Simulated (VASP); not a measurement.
Set up this calculation in VASP 6.6.1, as the native input.

* Task: single point
* Functional: PBE
* Dispersion: D3(BJ)
* Potentials or basis: VASP PAW PBE potentials, release 64 (Ga_d, N, O, C, H)
* Cutoff: 400 eV
* k mesh: 1 × 1 × 1
* Occupations: gaussian, width 0.05 eV
* Spin: no spin polarisation
* Further INCAR settings: LREAL = Auto; ALGO = Normal; EDIFF = 1e-07; ISYM = 0

The structure of Ga36H4CN36O lies in POSCAR:

```
Ga36H4CN36O
1.0
    9.5670000000      0.0000000000      0.0000000000
    0.0000000000     10.3700000000      0.0000000000
    0.0000000000      0.0000000000     21.9440950296
Ga N O C H
36 36 1 1 4
Direct
    0.1666666667      0.0000000000      0.1139258646
    0.0000000000      0.2500000000      0.1558772417
    0.0000000000      0.0000000000      0.2397799957
    0.1666666667      0.2500000000      0.2817313728
    0.1666666667      0.0000000000      0.3656341268
    0.0000000000      0.2500000000      0.4075855039
    0.1666666667      0.5000000000      0.1139258646
    0.0000000000      0.7500000000      0.1558772417
    0.0000000000      0.5000000000      0.2397799957
    0.1666666667      0.7500000000      0.2817313728
    0.1666666667      0.5000000000      0.3656341268
    0.0000000000      0.7500000000      0.4075855039
    0.5000000000      0.0000000000      0.1139258646
    0.3333333333      0.2500000000      0.1558772417
    0.3333333333      0.0000000000      0.2397799957
    0.5000000000      0.2500000000      0.2817313728
    0.5000000000      0.0000000000      0.3656341268
    0.3333333333      0.2500000000      0.4075855039
    0.5000000000      0.5000000000      0.1139258646
    0.3333333333      0.7500000000      0.1558772417
    0.3333333333      0.5000000000      0.2397799957
    0.5000000000      0.7500000000      0.2817313728
    0.5000000000      0.5000000000      0.3656341268
    0.3333333333      0.7500000000      0.4075855039
    0.8333333333      0.0000000000      0.1139258646
    0.6666666667      0.2500000000      0.1558772417
    0.6666666667      0.0000000000      0.2397799957
    0.8333333333      0.2500000000      0.2817313728
    0.8333333333      0.0000000000      0.3656341268
    0.6666666667      0.2500000000      0.4075855039
    0.8333333333      0.5000000000      0.1139258646
    0.6666666667      0.7500000000      0.1558772417
    0.6666666667      0.5000000000      0.2397799957
    0.8333333333      0.7500000000      0.2817313728
    0.8333333333      0.5000000000      0.3656341268
    0.6666666667      0.7500000000      0.4075855039
    0.1666666667      0.1885000000      0.1139258646
    0.0000000000      0.4385000000      0.1558772417
    0.0000000000      0.1885000000      0.2397799957
    0.1666666667      0.4385000000      0.2817313728
    0.1666666667      0.1885000000      0.3656341268
    0.0000000000      0.4385000000      0.4075855039
    0.1666666667      0.6885000000      0.1139258646
    0.0000000000      0.9385000000      0.1558772417
    0.0000000000      0.6885000000      0.2397799957
    0.1666666667      0.9385000000      0.2817313728
    0.1666666667      0.6885000000      0.3656341268
    0.0000000000      0.9385000000      0.4075855039
    0.5000000000      0.1885000000      0.1139258646
    0.3333333333      0.4385000000      0.1558772417
    0.3333333333      0.1885000000      0.2397799957
    0.5000000000      0.4385000000      0.2817313728
    0.5000000000      0.1885000000      0.3656341268
    0.3333333333      0.4385000000      0.4075855039
    0.5000000000      0.6885000000      0.1139258646
    0.3333333333      0.9385000000      0.1558772417
    0.3333333333      0.6885000000      0.2397799957
    0.5000000000      0.9385000000      0.2817313728
    0.5000000000      0.6885000000      0.3656341268
    0.3333333333      0.9385000000      0.4075855039
    0.8333333333      0.1885000000      0.1139258646
    0.6666666667      0.4385000000      0.1558772417
    0.6666666667      0.1885000000      0.2397799957
    0.8333333333      0.4385000000      0.2817313728
    0.8333333333      0.1885000000      0.3656341268
    0.6666666667      0.4385000000      0.4075855039
    0.8333333333      0.6885000000      0.1139258646
    0.6666666667      0.9385000000      0.1558772417
    0.6666666667      0.6885000000      0.2397799957
    0.8333333333      0.9385000000      0.2817313728
    0.8333333333      0.6885000000      0.3656341268
    0.6666666667      0.9385000000      0.4075855039
    0.3333333333      0.7500000000      0.4872606966
    0.3358588876      0.6218190607      0.5081568397
    0.3357713412      0.6264132977      0.5577077405
    0.2437172177      0.5678736334      0.4930418976
    0.4300619795      0.5709971054      0.4930397988
    0.3333333333      0.9385000000      0.4540672566
```

The cell was built by a generator and needn't be a form met in nature.

The input as run:

INCAR

```
  PREC = Accurate
  ENCUT = 400
  EDIFF = 1E-7
  ISMEAR = 0
  SIGMA = 0.05
  LREAL = Auto
  LASPH = True
  NELM = 80
  ALGO = Normal
  ISIF = 2
  LWAVE = False
  LCHARG = False
  GGA = PE
  IVDW = 12
  ISYM = 0
```

KPOINTS

```
regular mesh
0
Gamma
  1 1 1
```

Potentials or basis: VASP PAW PBE potentials, release 64 (Ga_d, N, O, C, H).

Launch:

```bash
$ cat potpaw_PBE.64/Ga_d/POTCAR potpaw_PBE.64/N/POTCAR potpaw_PBE.64/O/POTCAR potpaw_PBE.64/C/POTCAR potpaw_PBE.64/H/POTCAR > POTCAR
$ mpirun -np 8 vasp_gam > vasp.out
```

Results of the run:

```json
{
 "Largest force": "3.016 eV/Å",
 "Band gap on the k mesh": "0.40 eV, direct",
 "Dispersion energy per atom": "-0.179 eV"
}
```

Wall time 5.5 min on 8 MPI ranks on Intel(R) Xeon(R) Platinum 8488C (Sapphire Rapids) (shared host), peak memory 0.42 GiB a rank.
